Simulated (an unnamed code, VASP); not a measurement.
# Cross-check of HfTe2 between VASP and the unnamed code

Aim: how closely do two programs agree when they are given the same cell, functional and k mesh? The cell is taken from a series of runs on this material, whose earlier steps may have relaxed, scaled, displaced or heated it; both programs get it as it stands.

Method: plane waves, with VASP 6.6.1 beside it; PBEsol, in the unnamed code.

### Step 1. Starting point

The cell holds 3 atoms: 1 Hf and 2 Te. Cell: a = 3.880 Å, b = 3.851 Å, c = 30.424 Å, α = 90.0°, β = 90.0°, γ = 120.2°. Vacuum lies along c.

### Step 2. VASP: zone-centre phonons, PBEsol

Second derivatives magnify differences that forces hide, and they need a tight electronic threshold.

Lines of VASP's logs that name or quote its potential files are left out.

Contents of INCAR:

```
SYSTEM = HfTe2
PREC = Accurate
ENCUT = 500
EDIFF = 1E-08
NELM = 120
ISMEAR = 1
SIGMA = 0.2
LREAL = .FALSE.
ALGO = Normal
GGA = PS
NBANDS = 17
LASPH = .TRUE.
LORBIT = 11
LWAVE = .FALSE.
LCHARG = .FALSE.
ISIF = 2
IBRION = 8
GGA_COMPAT = .FALSE.
NELMDL = -8
KPAR = 2
```

Contents of POSCAR:

```
HfTe2
1.0
    3.8802843735      0.0000000000      0.0000000000
   -1.9401421868      3.3268205929      0.0000000000
    0.0000000000      0.0000000000     30.4240000000
Hf Te
1 2
Direct
    0.0000000000      0.0000000000      0.3286878780
    0.3343308316      0.6686616633      0.3875196471
    0.6656691684      0.3313383367      0.2698561089
```

Contents of KPOINTS:

```
Automatic mesh
0
Gamma
12 12 1
0 0 0
```

Potentials, in the order of the species: Hf_pv and Te (PBE family, release 64).

Launch:

```console
mpirun -np 2 vasp_std
```

Numbers of over 12 decimals in the logs are rounded to 6 here.

The program printed:

```text
[banner, memory and clock lines left out]
running    2 mpi-ranks, on    1 nodes
 distrk:  each k-point on    1 cores,    2 groups
 distr:  one band on    1 cores,    1 groups

 POSCAR found type information on POSCAR HfTe
 POSCAR found :  2 types and       3 ions
|                                                                             |
|               ----> ADVICE to this user running VASP <----                  |
|                                                                             |
|     You enforced a specific xc type in the INCAR file but a different       |
|     [... a line on the potential file left out ...]
|     I HOPE YOU KNOW WHAT YOU ARE DOING!                                     |
|                                                                             |

 LDA part: xc-table for (Slater+PW92), standard interpolation
 POSCAR, INCAR and KPOINTS ok, starting setup
 FFT: planning ... GRIDC
 FFT: planning ... GRID_SOFT
 FFT: planning ... GRID
 WAVECAR not read
 entering main loop
       N       E                     dE             d eps       ncg     rms          rms(c)
DAV:   1     0.932484072644E+02    0.93248E+02   -0.85303E+03  1838   0.863E+02
DAV:   2    -0.109967045032E+02   -0.10425E+03   -0.10178E+03  1920   0.150E+02
DAV:   3    -0.205038842756E+02   -0.95072E+01   -0.94715E+01  2125   0.447E+01
DAV:   4    -0.207558211474E+02   -0.25194E+00   -0.25167E+00  2427   0.810E+00
DAV:   5    -0.207587276522E+02   -0.29065E-02   -0.29061E-02  2337   0.912E-01
DAV:   6    -0.207588037205E+02   -0.76068E-04   -0.76066E-04  2419   0.101E-01
DAV:   7    -0.207588051872E+02   -0.14667E-05   -0.14665E-05  2292   0.154E-02
DAV:   8    -0.207588052281E+02   -0.40879E-07   -0.41048E-07  2467   0.201E-03    0.453E+01
DAV:   9    -0.200031900967E+02    0.75562E+00   -0.24923E+00  1601   0.681E+00    0.313E+01
DAV:  10    -0.199315369365E+02    0.71653E-01   -0.15245E+00  1854   0.624E+00    0.857E+00
DAV:  11    -0.198671056183E+02    0.64431E-01   -0.29786E-01  1791   0.255E+00    0.792E-01
DAV:  12    -0.198655726626E+02    0.15330E-02   -0.27587E-02  2132   0.817E-01    0.946E-01
DAV:  13    -0.198646851358E+02    0.88753E-03   -0.63818E-03  2053   0.389E-01    0.336E-01
DAV:  14    -0.198648359150E+02   -0.15078E-03   -0.65299E-04  1823   0.127E-01    0.231E-01
[...]
DAV:  23    -0.198655225979E+02   -0.83325E-05   -0.20698E-07  1754   0.101E-03    0.959E-04
DAV:  24    -0.198655270399E+02   -0.44421E-05   -0.12759E-07  1812   0.727E-04    0.356E-04
DAV:  25    -0.198655295061E+02   -0.24662E-05   -0.48334E-08  1748   0.544E-04    0.469E-04
DAV:  26    -0.198655297724E+02   -0.26626E-06   -0.22803E-09  1707   0.154E-04    0.315E-04
DAV:  27    -0.198655300892E+02   -0.31679E-06   -0.20331E-09  1372   0.146E-04    0.588E-05
DAV:  28    -0.198655301107E+02   -0.21543E-07    0.56348E-10  1599   0.383E-05    0.328E-05
DAV:  29    -0.198655301404E+02   -0.29647E-07    0.52881E-10  1336   0.329E-05    0.237E-05
DAV:  30    -0.198655301464E+02   -0.59663E-08    0.63324E-10  1273   0.161E-05
   1 F= -.19865530E+02 E0= -.19865634E+02  d E =0.312762E-03
 Linear response reoptimize wavefunctions to high precision
DAV:   1    -0.198655301471E+02   -0.75443E-09    0.64657E-10  1376   0.710E-06
DAV:   2    -0.198655301471E+02    0.20918E-10    0.65890E-10   921   0.346E-06
 Linear response DOF=           6
 Linear response progress:
  Degree of freedom:   1/  6
       N       E                     dE             d eps       ncg     rms          rms(c)
RMM:   1    -0.214855542311E+00   -0.21486E+00    0.48051E+00  1597   0.132E+01
RMM:   2    -0.223713425544E+00   -0.88579E-02   -0.40081E-02  2247   0.126E+00    0.430E-01
RMM:   3    -0.223349614201E+00    0.36381E-03   -0.22353E-03  3116   0.228E-01    0.132E-01
RMM:   4    -0.223063260280E+00    0.28635E-03   -0.19751E-04  3196   0.678E-02    0.114E-01
RMM:   5    -0.222736446941E+00    0.32681E-03   -0.44190E-05  2921   0.414E-02    0.104E-02
RMM:   6    -0.222701321935E+00    0.35125E-04   -0.51859E-06  3402   0.128E-02    0.240E-03
RMM:   7    -0.222707996504E+00   -0.66746E-05   -0.31391E-07  3069   0.431E-03    0.330E-03
RMM:   8    -0.222707966932E+00    0.29571E-07    0.35678E-06  3390   0.141E-03    0.215E-03
RMM:   9    -0.222707412340E+00    0.55459E-06    0.25828E-06  3293   0.562E-04    0.663E-04
RMM:  10    -0.222707137011E+00    0.27533E-06    0.18884E-06  3452   0.233E-04    0.387E-04
RMM:  11    -0.222707124101E+00    0.12911E-07    0.11729E-06  3537   0.107E-04    0.283E-04
RMM:  12    -0.222707130025E+00   -0.59247E-08    0.82665E-07  3506   0.572E-05    0.268E-04
RMM:  13    -0.222707069319E+00    0.60706E-07    0.42253E-07  3167   0.475E-05    0.681E-05
RMM:  14    -0.222707048262E+00    0.21057E-07    0.26333E-07  3244   0.256E-05    0.522E-05
RMM:  15    -0.222707037663E+00    0.10599E-07    0.16728E-07  3220   0.153E-05    0.420E-05
RMM:  16    -0.222707012864E+00    0.24799E-07    0.10523E-07  3345   0.127E-05    0.308E-05
RMM:  17    -0.222706993087E+00    0.19777E-07    0.59600E-08  3440   0.971E-06    0.271E-05
RMM:  18    -0.222706971046E+00    0.22040E-07    0.37436E-08  3406   0.882E-06    0.151E-05
RMM:  19    -0.222706944887E+00    0.26160E-07    0.25049E-08  3504   0.850E-06    0.234E-06
RMM:  20    -0.222706937982E+00    0.69044E-08    0.11329E-08  2855   0.658E-06    0.289E-06
[...]
RMM:   5    -0.267436191574E+00    0.39416E-03   -0.10400E-04  2979   0.547E-02    0.244E-02
RMM:   6    -0.267393445279E+00    0.42746E-04   -0.18967E-05  3356   0.205E-02    0.918E-03
RMM:   7    -0.267404681523E+00   -0.11236E-04   -0.14067E-05  3343   0.799E-03    0.606E-03
RMM:   8    -0.267419203534E+00   -0.14522E-04    0.36220E-06  3272   0.600E-03    0.213E-03
RMM:   9    -0.267418128500E+00    0.10750E-05    0.52665E-06  3191   0.284E-03    0.120E-03
RMM:  10    -0.267417093483E+00    0.10350E-05    0.23461E-06  3143   0.192E-03    0.520E-04
RMM:  11    -0.267417237508E+00   -0.14403E-06    0.22200E-06  3307   0.106E-03    0.410E-04
RMM:  12    -0.267416912663E+00    0.32485E-06    0.20819E-06  3096   0.698E-04    0.259E-04
RMM:  13    -0.267416348960E+00    0.56370E-06    0.14844E-06  3060   0.509E-04    0.261E-04
RMM:  14    -0.267416510748E+00   -0.16179E-06    0.70619E-07  3110   0.279E-04    0.722E-05
RMM:  15    -0.267416360811E+00    0.14994E-06    0.64326E-07  2892   0.224E-04    0.108E-04
RMM:  16    -0.267416374764E+00   -0.13953E-07    0.43443E-07  3091   0.149E-04    0.799E-05
RMM:  17    -0.267416357188E+00    0.17576E-07    0.26745E-07  3064   0.129E-04    0.837E-05
RMM:  18    -0.267416363028E+00   -0.58399E-08    0.13160E-07  3369   0.588E-05    0.550E-05
RMM:  19    -0.267416338387E+00    0.24642E-07    0.82364E-08  3190   0.459E-05    0.338E-05
RMM:  20    -0.267416314727E+00    0.23659E-07    0.44839E-08  3282   0.313E-05    0.172E-05
RMM:  21    -0.267416297878E+00    0.16850E-07    0.42552E-08  3203   0.230E-05    0.520E-06
RMM:  22    -0.267416285794E+00    0.12083E-07    0.19709E-08  3296   0.167E-05    0.218E-06
RMM:  23    -0.267416281111E+00    0.46832E-08    0.99929E-09  3079   0.131E-05    0.320E-06
 first order change of Fermi-energy  -0.41669E-03
 force on displaced ion       1 direction 3 :   0.000  -0.160 -12.989
 Linear response progress:
  Degree of freedom:   4/  6
       N       E                     dE             d eps       ncg     rms          rms(c)
RMM:   1    -0.424723060887E-01   -0.42472E-01    0.45607E-02  6139   0.102E+00
RMM:   2    -0.431754336159E-01   -0.70313E-03   -0.22485E-03  4765   0.248E-01    0.276E-01
RMM:   3    -0.432740423097E-01   -0.98609E-04   -0.28002E-04  4478   0.902E-02    0.173E-01
RMM:   4    -0.434575108584E-01   -0.18347E-03   -0.86701E-05  4414   0.512E-02    0.124E-02
RMM:   5    -0.434453337285E-01    0.12177E-04   -0.55767E-06  4677   0.133E-02    0.697E-03
RMM:   6    -0.434318711925E-01    0.13463E-04   -0.86822E-07  4612   0.528E-03    0.279E-03
RMM:   7    -0.434311389669E-01    0.73223E-06   -0.78137E-08  4941   0.153E-03    0.204E-03
RMM:   8    -0.434298726418E-01    0.12663E-05   -0.52355E-11  4719   0.532E-04    0.633E-04
RMM:   9    -0.434301756803E-01   -0.30304E-06   -0.87454E-10  4910   0.189E-04    0.343E-04
RMM:  10    -0.434301968853E-01   -0.21205E-07    0.82896E-09  4890   0.738E-05    0.749E-05
RMM:  11    -0.434301808673E-01    0.16018E-07    0.15874E-08  4982   0.268E-05    0.322E-05
RMM:  12    -0.434301538328E-01    0.27035E-07    0.52222E-09  4636   0.132E-05    0.321E-06
RMM:  13    -0.434301525692E-01    0.12635E-08    0.12093E-09  5034   0.641E-06    0.143E-06
 first order change of Fermi-energy  -0.61756E-03
 force on displaced ion       2 direction 1 :  -3.398   0.002   0.000
 Linear response progress:
  Degree of freedom:   5/  6
       N       E                     dE             d eps       ncg     rms          rms(c)
RMM:   1    -0.422928906341E-01   -0.42293E-01    0.44488E-02  3561   0.102E+00
RMM:   2    -0.429618840744E-01   -0.66899E-03   -0.22133E-03  2754   0.245E-01    0.274E-01
RMM:   3    -0.430572576379E-01   -0.95374E-04   -0.26014E-04  2570   0.879E-02    0.171E-01
RMM:   4    -0.432390003782E-01   -0.18174E-03   -0.84290E-05  2551   0.507E-02    0.121E-02
RMM:   5    -0.432264312561E-01    0.12569E-04   -0.52813E-06  2694   0.132E-02    0.694E-03
RMM:   6    -0.432134189796E-01    0.13012E-04   -0.90600E-07  2691   0.529E-03    0.298E-03
RMM:   7    -0.432126510290E-01    0.76795E-06   -0.71735E-08  2829   0.148E-03    0.210E-03
RMM:   8    -0.432113270632E-01    0.13240E-05   -0.11194E-08  2744   0.560E-04    0.586E-04
RMM:   9    -0.432115025325E-01   -0.17547E-06   -0.77333E-09  2844   0.183E-04    0.313E-04
RMM:  10    -0.432115979438E-01   -0.95411E-07   -0.12517E-08  2756   0.827E-05    0.716E-05
RMM:  11    -0.432115670569E-01    0.30887E-07   -0.11094E-09  2840   0.273E-05    0.840E-06
RMM:  12    -0.432115421250E-01    0.24932E-07   -0.41218E-09  2721   0.120E-05    0.451E-06
RMM:  13    -0.432115424579E-01   -0.33288E-09   -0.26125E-09  2662   0.727E-06    0.272E-06
 first order change of Fermi-energy  -0.11748E-01
 force on displaced ion       2 direction 2 :   0.000  -3.384  -0.080
 Linear response progress:
  Degree of freedom:   6/  6
       N       E                     dE             d eps       ncg     rms          rms(c)
RMM:   1    -0.788358145340E-01   -0.78836E-01    0.68346E-02  3554   0.109E+00
RMM:   2    -0.788617954309E-01   -0.25981E-04   -0.25736E-03  2786   0.262E-01    0.451E-01
RMM:   3    -0.787720222662E-01    0.89773E-04   -0.44428E-04  2553   0.106E-01    0.249E-01
RMM:   4    -0.787932492726E-01   -0.21227E-04   -0.81370E-05  2566   0.454E-02    0.636E-02
RMM:   5    -0.787998712088E-01   -0.66219E-05   -0.15169E-05  2516   0.194E-02    0.135E-02
RMM:   6    -0.787871583881E-01    0.12713E-04   -0.15403E-06  2701   0.699E-03    0.717E-03
RMM:   7    -0.787826014575E-01    0.45569E-05   -0.20764E-07  2780   0.286E-03    0.273E-03
RMM:   8    -0.787869353011E-01   -0.43338E-05   -0.10957E-07  2649   0.147E-03    0.228E-03
RMM:   9    -0.787875814597E-01   -0.64616E-06   -0.16848E-08  2719   0.522E-04    0.524E-04
RMM:  10    -0.787877386818E-01   -0.15722E-06    0.12065E-09  2721   0.267E-04    0.449E-04
RMM:  11    -0.787887765933E-01   -0.10379E-05   -0.13840E-08  2710   0.287E-04    0.299E-04
RMM:  12    -0.787889415990E-01   -0.16501E-06    0.38456E-10  2764   0.948E-05    0.194E-04
RMM:  13    -0.787896131515E-01   -0.67155E-06   -0.12700E-08  2833   0.248E-04    0.189E-04
RMM:  14    -0.787896300193E-01   -0.16868E-07    0.19873E-09  2809   0.515E-05    0.932E-05
RMM:  15    -0.787897132398E-01   -0.83221E-07    0.15484E-09  2860   0.785E-05    0.249E-05
RMM:  16    -0.787897202579E-01   -0.70180E-08   -0.18915E-09  2720   0.263E-05    0.459E-05
 first order change of Fermi-energy  -0.11982E-01
 force on displaced ion       2 direction 3 :   0.000  -0.070  -8.156
 Linear response finished
```

Parts of OUTCAR (step 2):

```text
ion  position               nearest neighbor table
   1  0.000  0.000  0.329-   3 2.86   2 2.86   3 2.86   2 2.86   3 2.86   2 2.86
   2  0.334  0.669  0.388-   1 2.86   1 2.86   1 2.86
   3  0.666  0.331  0.270-   1 2.86   1 2.86   1 2.86

  LATTYP: Found a base centered orthorhombic cell.
 ALAT       =     3.8802843735
 B/A-ratio  =     1.7147302995
 C/A-ratio  =     7.8406624545

 Subroutine GETGRP returns: Found  4 space group operations
 (whereof  2 operations were pure point group operations)

The static configuration has the point symmetry C_1h.
 The point group associated with its full space group is C_2h.

 Found     43 irreducible k-points:

   k-points           NKPTS =     43   k-points in BZ     NKDIM =     43   number of bands    NBANDS=     17

   dimension x,y,z NGX =    28 NGY =   28 NGZ =  224
   dimension x,y,z NGXF=    56 NGYF=   56 NGZF=  448

   ENCUT  =  500.0 eV  36.75 Ry    6.06 a.u.   7.07  7.02 55.47*2*pi/ulx,y,z

   NELECT =      22.0000    total number of electrons

 k-points in reciprocal lattice and weights: Automatic mesh
   0.00000000  0.00000000  0.00000000       0.007
   0.08333333  0.00000000  0.00000000       0.028
   0.16666667  0.00000000  0.00000000       0.028
   0.25000000 -0.00000000  0.00000000       0.028
   0.33333333  0.00000000  0.00000000       0.028
   0.41666667  0.00000000  0.00000000       0.028
   0.50000000 -0.00000000  0.00000000       0.014
   0.00000000  0.08333333  0.00000000       0.014
   0.08333333  0.08333333  0.00000000       0.028
[...]
0.16666667  0.41666667  0.00000000       0.014
   0.00000000  0.50000000  0.00000000       0.007

 average (electrostatic) potential at core
       1 -45.2683       2 -96.1865       3 -96.1865

  Total        0.0244428      0.3758312     -0.0433008     -0.0000000      0.0000192     -0.0000000
  in kB        0.0997133      1.5331835     -0.1766432     -0.0000000      0.0000782     -0.0000000
  external PRESSURE =       0.4854179 kB  Pullay stress =       0.0000000 kB

  energy-cutoff  :      500.00
  volume of cell :      392.74
      direct lattice vectors                 reciprocal lattice vectors
     3.880284373  0.000000000  0.000000000     0.257713070  0.150293647  0.000000000
    -1.940142187  3.326820593  0.000000000     0.000000000  0.300587294  0.000000000
     0.000000000  0.000000000 30.424000000     0.000000000  0.000000000  0.032868788

 POSITION                                       TOTAL-FORCE (eV/Angst)
 -----------------------------------------------------------------------------------
      0.00000      0.00000     10.00000         0.000000      0.000000      0.000000
     -0.00000      2.22452     11.78990        -0.000000      0.000031     -0.010169
      1.94014      1.10230      8.21010         0.000000     -0.000031      0.010169
 -----------------------------------------------------------------------------------
    total drift:                               -0.000000      0.000000      0.000008

 Eigenvectors and eigenvalues of the dynamical matrix
 ----------------------------------------------------

   1 f  =    5.498255 THz    34.546557 2PiTHz  183.402055 cm-1    22.738946 meV
             X         Y         Z           dx          dy          dz
      0.000000  0.000000 10.000000     0.000000   -0.013720   -0.766981
     -0.000000  2.224517 11.789898    -0.000000    0.008478    0.453546
      1.940142  1.102303  8.210102    -0.000000    0.008478    0.453546

   2 f  =    4.336472 THz    27.246860 2PiTHz  144.649151 cm-1    17.934201 meV
             X         Y         Z           dx          dy          dz
      0.000000  0.000000 10.000000     0.000000    0.000000   -0.000000
     -0.000000  2.224517 11.789898    -0.000000    0.009072    0.707049
      1.940142  1.102303  8.210102     0.000000   -0.009072   -0.707049

   3 f  =    3.069140 THz    19.283976 2PiTHz  102.375493 cm-1    12.692938 meV
             X         Y         Z           dx          dy          dz
      0.000000  0.000000 10.000000    -0.767250    0.000000   -0.000000
     -0.000000  2.224517 11.789898     0.453502   -0.000000    0.000000
      1.940142  1.102303  8.210102     0.453502   -0.000000    0.000000

   4 f  =    3.046053 THz    19.138917 2PiTHz  101.605398 cm-1    12.597458 meV
             X         Y         Z           dx          dy          dz
      0.000000  0.000000 10.000000     0.000000    0.765753   -0.014026
     -0.000000  2.224517 11.789898    -0.000000   -0.454583    0.008220
      1.940142  1.102303  8.210102    -0.000000   -0.454583    0.008220

   5 f  =    3.023494 THz    18.997173 2PiTHz  100.852906 cm-1    12.504161 meV
             X         Y         Z           dx          dy          dz
      0.000000  0.000000 10.000000    -0.000000    0.000000    0.000000
     -0.000000  2.224517 11.789898     0.707107   -0.000000    0.000000
      1.940142  1.102303  8.210102    -0.707107    0.000000   -0.000000

   6 f  =    3.020554 THz    18.978698 2PiTHz  100.754824 cm-1    12.492000 meV
             X         Y         Z           dx          dy          dz
      0.000000  0.000000 10.000000     0.000000    0.000000   -0.000000
     -0.000000  2.224517 11.789898     0.000000    0.707049   -0.009072
      1.940142  1.102303  8.210102    -0.000000   -0.707049    0.009072

   7 f/i=    0.000173 THz     0.001084 2PiTHz    0.005756 cm-1     0.000714 meV
             X         Y         Z           dx          dy          dz
      0.000000  0.000000 10.000000    -0.000000   -0.020595    0.641176
     -0.000000  2.224517 11.789898    -0.000000   -0.017434    0.542153
      1.940142  1.102303  8.210102    -0.000000   -0.017434    0.542153

   8 f/i=    0.000729 THz     0.004582 2PiTHz    0.024326 cm-1     0.003016 meV
             X         Y         Z           dx          dy          dz
      0.000000  0.000000 10.000000     0.641348   -0.000000    0.000000
     -0.000000  2.224517 11.789898     0.542528   -0.000000    0.000000
      1.940142  1.102303  8.210102     0.542528   -0.000000    0.000000

   9 f/i=    0.006175 THz     0.038796 2PiTHz    0.205961 cm-1     0.025536 meV
             X         Y         Z           dx          dy          dz
      0.000000  0.000000 10.000000     0.000000   -0.642659   -0.020886
     -0.000000  2.224517 11.789898     0.000000   -0.541275   -0.017262
      1.940142  1.102303  8.210102     0.000000   -0.541275   -0.017262

 ELASTIC MODULI CONTR FROM IONIC RELAXATION (kBar)
 Direction    XX          YY          ZZ          XY          YZ          ZX
 --------------------------------------------------------------------------------
 XX         -75.5211    -40.3332   -123.0981      0.0000     45.4736     -0.0000
 YY         -40.3332    -72.2337   -119.1887      0.0000    -47.6988      0.0000
 ZZ        -123.0981   -119.1887   -256.9967      0.0000     -1.7731      0.0000
 XY           0.0000      0.0000      0.0000    -19.4343      0.0000     46.8761
 YZ          45.4736    -47.6988     -1.7731      0.0000   -129.5999      0.0000
 ZX          -0.0000      0.0000      0.0000     46.8761      0.0000   -113.0664
 --------------------------------------------------------------------------------
```

Energies printed during the response cycles are not total energies of the cell. Harder data sets than Hf_pv exist (the GW ones), and pressures, volumes and forces can shift noticeably with them.

(Part 1 of 2 ends here.)

[Lines on the potential files, build, host, timing and source positions are cut from VASP's logs without a mark.]

[Logs are printed without paths, hosts, clocks, repeated set-up lines and the standing remarks that a program may print on its own settings, such as how far it seeks lower states.]

[Hosts, paths, dates, database ids (printed as entryN), source tags and the programs' standing remarks are cut or masked in the printed files.]

[VASP runs that did not converge can be left out without a line of their own.]
